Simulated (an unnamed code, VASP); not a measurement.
# NiP2S2 (1T-NiS2 under blue phosphorene, AA') in two plane-wave programs, part 2 of 2

One calculation is typed for both programs; each brings its own data sets. How far apart do they land? Of the first pair: The structure shown is the start of the unnamed-code relaxation below; VASP solves that cell, so the two are compared at the walk's first step.

VASP 6.6.1 and the unnamed code.

So far: The starting structure; the unnamed code: relaxation, PBE with D3(BJ); VASP: single point, PBE with D3(BJ), start cell, pair 1.

### Step 3. VASP: single point, PBE with D3(BJ), start cell, pair 1 (continued)

Level of this step: PBE with D3(BJ), no spin polarisation; plane waves and PAW (S, Ni, P) (VASP).

Numbers of over 12 decimals in the logs are rounded to 6 here.

From OUTCAR (step 3):

```text
ion  position               nearest neighbor table
   1  0.667  0.333  0.427-   3 2.17   3 2.17   3 2.17
   2  0.333  0.667  0.474-   3 2.17   3 2.17   3 2.17
   3  0.000  0.000  0.450-   1 2.17   1 2.17   1 2.17   2 2.17   2 2.17   2 2.17
   4  0.667  0.333  0.545-   5 2.28   5 2.28   5 2.28
   5  0.000  0.000  0.573-   4 2.28   4 2.28   4 2.28

  LATTYP: Found a hexagonal cell.
 ALAT       =     3.3150000000
 C/A-ratio  =    13.2058561086

 Subroutine GETGRP returns: Found  6 space group operations
 (whereof  6 operations were pure point group operations)

The static configuration has the point symmetry C_3v.

 Found     19 irreducible k-points:

   k-points           NKPTS =     19   k-points in BZ     NKDIM =     19   number of bands    NBANDS=     22

   dimension x,y,z NGX =    28 NGY =   28 NGZ =  336
   dimension x,y,z NGXF=    56 NGYF=   56 NGZF=  672

   ENCUT  =  520.0 eV  38.22 Ry    6.18 a.u.   6.16  6.16 81.40*2*pi/ulx,y,z

   NELECT =      32.0000    total number of electrons

 k-points in reciprocal lattice and weights: Automatic mesh
   0.00000000  0.00000000  0.00000000       0.007
   0.08333333 -0.00000000  0.00000000       0.042
   0.16666667  0.00000000  0.00000000       0.042
   0.25000000 -0.00000000  0.00000000       0.042
   0.33333333 -0.00000000  0.00000000       0.042
   0.41666667 -0.00000000  0.00000000       0.042
   0.50000000 -0.00000000  0.00000000       0.021
   0.08333333  0.08333333  0.00000000       0.042
   0.16666667  0.08333333  0.00000000       0.083
[...]
0.33333333  0.25000000  0.00000000       0.083
   0.33333333  0.33333333  0.00000000       0.014

 dipolmoment           0.000000      0.000000     -0.019620 electrons x Angstroem

 average (electrostatic) potential at core
       1 -95.0750       2 -95.1317       3 -95.6346       4 -92.0241       5 -92.0100

 E-fermi :  -2.6053

 k-point     1 :       0.0000    0.0000    0.0000
  band No.  band energies     occupation
    ...
     12      -4.1242      2.00000
     13      -4.1242      2.00000
     14      -3.4530      2.00000
     15      -3.4530      2.00000
     16      -3.1002      1.99990
     17      -1.2492      0.00000
     18      -1.2492      0.00000
     19      -0.3575      0.00000
     20      -0.1204      0.00000
     21      -0.1204      0.00000
    ...

 k-point     2 :       0.0833   -0.0000    0.0000
  band No.  band energies     occupation
    ...
     12      -4.3612      2.00000
     13      -4.2826      2.00000
     14      -3.7148      2.00000
     15      -3.5766      2.00000
     16      -2.9938      1.99916
     17      -1.5701      0.00000
     18      -1.2721      0.00000
     19      -0.4378      0.00000
     20       0.1798      0.00000
     21       0.5087      0.00000
    ...

 k-point     3 :       0.1667    0.0000    0.0000
  band No.  band energies     occupation
    ...
     12      -4.8760      2.00000
     13      -4.4574      2.00000
     14      -3.9363      2.00000
     15      -3.8893      2.00000
     16      -2.8347      1.97987
     17      -2.2312      0.00113
     18      -1.2891      0.00000
     19      -1.0482      0.00000
     20       0.7907      0.00000
     21       1.5669      0.00000
    ...

 Edisp (eV)   -1.41932

  Total       3.01635     3.01635     4.00786     0.00000     0.00000    -0.00000
  in kB      11.59963    11.59963    15.41257     0.00000     0.00000    -0.00000
  external pressure =       12.87 kB  Pullay stress =        0.00 kB

  energy-cutoff  :      520.00
  volume of cell :      416.63
      direct lattice vectors                 reciprocal lattice vectors
     3.315000000  0.000000000  0.000000000     0.301659125  0.174162990  0.000000000
    -1.657500000  2.870874000  0.000000000     0.000000000  0.348325980  0.000000000
     0.000000000  0.000000000 43.777413000     0.000000000  0.000000000  0.022842830

 POSITION                                       TOTAL-FORCE (eV/Angst)
 -----------------------------------------------------------------------------------
      1.65750      0.95696     18.70000         0.000000     -0.000000     -2.252065
     -0.00000      1.91392     20.73741        -0.000000      0.000000      2.122190
      0.00000      0.00000     19.71871         0.000000     -0.000000      0.199731
      1.65750      0.95696     23.83741        -0.000000      0.000000      0.209070
      0.00000      0.00000     25.07741        -0.000000     -0.000000     -0.278925
 -----------------------------------------------------------------------------------
    total drift:                                0.000000      0.000000      0.002704

  FREE ENERGIE OF THE ION-ELECTRON SYSTEM (eV)
  ---------------------------------------------------
  free  energy   TOTEN  =       -26.1136548604 eV

  energy  without entropy=      -26.1121742537  energy(sigma->0) =      -26.11291456

 vacuum level on the upper side and lower side of the slab         2.248         2.600

 total charge
# of ion       s       p       d       tot
------------------------------------------
    1        1.371   2.309   0.000   3.681
    2        1.371   2.312   0.000   3.683
    3        0.547   0.842   8.396   9.786
    4        1.102   1.337   0.000   2.438
    5        1.097   1.343   0.000   2.440
--------------------------------------------------
tot          5.488   8.144   8.396  22.028

[... 3 further parts left out ...]
```

This run has no spin polarisation, so a moment on Ni, if there is one, isn't seen.

### Step 4. Side by side

Known differences besides the potentials themselves: the unnamed code cuts the interaction across the vacuum, VASP repeats the sheet with a dipole correction (LDIPOL); the data sets hold 40 valence electrons in the unnamed code (on its default PAW (the set named soft_2) files) and 32 in VASP; the cutoff is 420 eV in the unnamed code and 520 eV in VASP. Total energies have different zeros and are not compared.

Forces (eV/Å; atoms numbered as in POSCAR):

```csv
atom,"unnamed code x, y, z","VASP x, y, z"
S1,"0.000, 0.000, -2.303","0.000, 0.000, -2.252"
S2,"0.000, 0.000, 2.173","0.000, 0.000, 2.122"
Ni3,"0.000, 0.000, 0.201","0.000, 0.000, 0.200"
P4,"0.000, 0.000, 0.127","0.000, 0.000, 0.209"
P5,"0.000, 0.000, -0.198","0.000, 0.000, -0.279"
```

The forces differ by 35 meV/Å r.m.s., which is 4.3 % of the r.m.s. force of 0.806 eV/Å (both taken over all components). VASP's last cycles still show a density residual of 8e-03, so its state may not be settled. Where the cell holds vacuum, a pressure given here is an average over it and none of the material.

### Step 5. Other set-ups

Further runs change the set-up of one program: the unnamed code's method, potentials or start, or VASP's data sets, cutoff or form of LDA. The table gives that difference for each run.

```csv
run,r.m.s. force difference (meV/Å)
as above,35
"VASP with the data sets S, Ni_sv_GW and P and a cutoff of 510 eV",30
```

### Step 6. The unnamed code: relaxation, PBE with D3(BJ)

This run makes the geometry at which the two programs are then compared.

The structure compared here is the end of the unnamed-code relaxation.

This is the run of step 2 again, met here at its other cell.

### Step 7. VASP: single point, PBE with D3(BJ), relaxed cell, pair 2

The same cell, functional, mesh and smearing now go to VASP, with its own data sets.

INCAR reads:

```
SYSTEM = NiP2S2
PREC = Accurate
ENCUT = 520
EDIFF = 1E-06
NELM = 120
ISMEAR = -1
SIGMA = 0.05
LREAL = .FALSE.
ALGO = Normal
GGA = PE
IVDW = 12
NBANDS = 22
LASPH = .TRUE.
LORBIT = 11
LWAVE = .FALSE.
LCHARG = .FALSE.
ISIF = 2
LDIPOL = .TRUE.
IDIPOL = 3
DIPOL = 0.5 0.5 0.494
LVHAR = .TRUE.
GGA_COMPAT = .FALSE.
NELMDL = -8
KPAR = 2
```

POSCAR reads:

```
NiP2S2
1.0
    3.3338502157      0.0000000000      0.0000000000
   -1.6669251078      2.8871989792      0.0000000000
    0.0000000000      0.0000000000     43.7774127364
S Ni P
2 1 2
Direct
    0.6666666667      0.3333333333      0.4329913967
    0.3333333333      0.6666666667      0.4873521431
    0.0000000000      0.0000000000      0.4605010648
    0.6666666667      0.3333333333      0.5303508533
    0.0000000000      0.0000000000      0.5574507646
```

KPOINTS reads:

```
Automatic mesh
0
Gamma
12 12 1
0 0 0
```

The projector-augmented-wave data sets are S, Ni and P (PBE family, release 64).

Started as:

```console
$ mpirun -np 2 vasp_std
```

What it wrote:

```text
[... set-up lines as in an earlier step ...]
 entering main loop
       N       E                     dE             d eps       ncg     rms          rms(c)
DAV:   1     0.246644751952E+03    0.24664E+03   -0.10432E+04   844   0.105E+03
DAV:   2     0.733651383227E+01   -0.23931E+03   -0.23017E+03  1246   0.230E+02
DAV:   3    -0.265369361977E+02   -0.33873E+02   -0.33147E+02  1060   0.942E+01
DAV:   4    -0.278947869710E+02   -0.13579E+01   -0.13434E+01  1170   0.230E+01
[...]
DAV:  33    -0.250331364175E+02   -0.23704E-05   -0.15513E-07   656   0.314E-03    0.133E-03
DAV:  34    -0.250331378228E+02   -0.14053E-05   -0.73364E-08   654   0.173E-03    0.150E-03
DAV:  35    -0.250331384807E+02   -0.65789E-06   -0.32702E-08   640   0.131E-03
   1 F= -.26658181E+02 E0= -.26650483E+02  d E =-.153964E-01
```

Parts of OUTCAR (step 7):

```text
 Edisp (eV)   -1.62504

  Total      -0.14748    -0.14748    -0.09776    -0.00000     0.00000     0.00000
  in kB      -0.56074    -0.56074    -0.37169    -0.00000     0.00000     0.00000
  external pressure =       -0.50 kB  Pullay stress =        0.00 kB

 POSITION                                       TOTAL-FORCE (eV/Angst)
 -----------------------------------------------------------------------------------
      1.66693      0.96240     18.95524         0.000000     -0.000000      0.006115
     -0.00000      1.92480     21.33502        -0.000000      0.000000      0.005404
      0.00000      0.00000     20.15955         0.000000      0.000000     -0.008355
      1.66693      0.96240     23.21739        -0.000000     -0.000000      0.052065
      0.00000      0.00000     24.40375        -0.000000     -0.000000     -0.055228
 -----------------------------------------------------------------------------------
    total drift:                               -0.000000     -0.000000     -0.000245

  FREE ENERGIE OF THE ION-ELECTRON SYSTEM (eV)
  ---------------------------------------------------
  free  energy   TOTEN  =       -26.6581814002 eV

  energy  without entropy=      -26.6427850057  energy(sigma->0) =      -26.65048320

[... 1 part as in an earlier step ...]

[... 2 further parts left out ...]
[key lines of the parts left out:]
E-fermi :  -2.5849
```

### Step 8. Differences

What differs besides the data sets and the points named for the pairs above, as far as they apply: the data sets hold 40 valence electrons in the unnamed code (on its default PAW (the set named soft_2) files) and 32 in VASP. Total energies have different zeros and are not compared.

The largest component of a force difference here is 56 meV/Å. Where the cell holds vacuum, a pressure given here is an average over it and none of the material.

### Step 9. Results

* r.m.s. force difference (single point, PBE with D3(BJ), start cell, pair 1): 4.3 % of the r.m.s. force
* r.m.s. force difference (single point, PBE with D3(BJ), relaxed cell, pair 2): 21 meV/Å

The r.m.s. force difference is 21 meV/Å (single point, PBE with D3(BJ), relaxed cell, pair 2), beyond the 12 meV/Å picked in this series as the mark of a large difference. The data sets hold unlike numbers of valence electrons (40 in the unnamed code and 32 in VASP), so part of the differences may come from the potentials. For single point, PBE with D3(BJ), start cell, pair 1, no further run moves any of the tabulated differences by more than a quarter of its size. What causes the difference of the single point, PBE with D3(BJ), relaxed cell, pair 2 pair stays open here. Such differences can come from data sets, numerical settings and the points named under the comparisons, not from the functional's error against experiment.

[Lines on the potential files, build, host, timing and source positions are cut from VASP's logs without a mark.]

[Logs are printed without paths, hosts, clocks, repeated set-up lines and the standing remarks that a program may print on its own settings, such as how far it seeks lower states.]

[Hosts, paths, dates, database ids (printed as entryN), source tags and the programs' standing remarks are cut or masked in the printed files.]

[VASP runs that did not converge can be left out without a line of their own.]
